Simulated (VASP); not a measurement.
A cell of YN (rock salt) near equilibrium:

```
CELL_PARAMETERS angstrom
      0.00000     2.45244     2.45244
      2.45244     0.00000     2.45244
      2.45244     2.45244     0.00000
ATOMIC_POSITIONS crystal
  Y  0.00000 0.00000 0.00000
  N  0.50000 0.50000 0.50000
```

These are PBE GGA, VASP's PBE PAW potentials (set 64) (plane waves; VASP 6.6.1) values and carry that method's errors.

```
run               ΔE (meV/atom)    σxx    σyy    σzz  largest shear component, with its sign (GPa)  largest force (eV/Å)  gap (eV)
----------------  -------------  -----  -----  -----  --------------------------------------------  --------------------  --------
as it is                    0.0  -0.11  -0.11  -0.11                                          0.00                 0.000      0.20
after one change            0.7  -0.22   0.29  -0.22                                          0.00                 0.065      0.22
```
Stress is in GPa, positive when the cell is compressed; gaps are those on the k-mesh, and 0.00 means metallic.

Problem. Which change was made?
A) uniaxial strain of -1.5 % along y
B) atom 2 (N) moved by -0.050 Å along y
C) shear strain γ_yz = +1.5 %
D) atom 2 (N) moved by -0.075 Å along x

Solution. B, atom 2 (N) moved by -0.050 Å along y

The compound is YN in the rock salt structure.
